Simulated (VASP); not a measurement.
A 63-atom supercell of BN (zinc blende) holds Si on the N site with a neighbouring B vacancy in charge state +1. It is relaxed twice, with the total moment held at 1 and at 3 μB. The numbers are results of HSE06 screened hybrid, VASP's PBE PAW potentials (set 64) (plane waves; VASP 6.6.1), not measurements. Numerical set-up: PREC = Normal, LREAL = Auto, ISYM = 0, NELECT = 251.0, EDIFF = 1E-5, 400 eV cut-off, 1×1×1 Γ-centred mesh, Gaussian smearing of 0.050 eV, potentials B N Si.

The cell is charged, with a uniform compensating background. The supercell is sampled at Γ alone, which is coarse: total energies, pressure and levels can be off, energies of defects by several tenths of an eV.

Task: Which spin state lies lower, and by how much?

Result: The state with 1 μB lies lower, by 3.22 eV.

The cell is a supercell with a defect, built from BN (zinc blende). The atomic positions of both spin states come from PBE relaxations; HSE06 gives only the energies at these fixed positions.
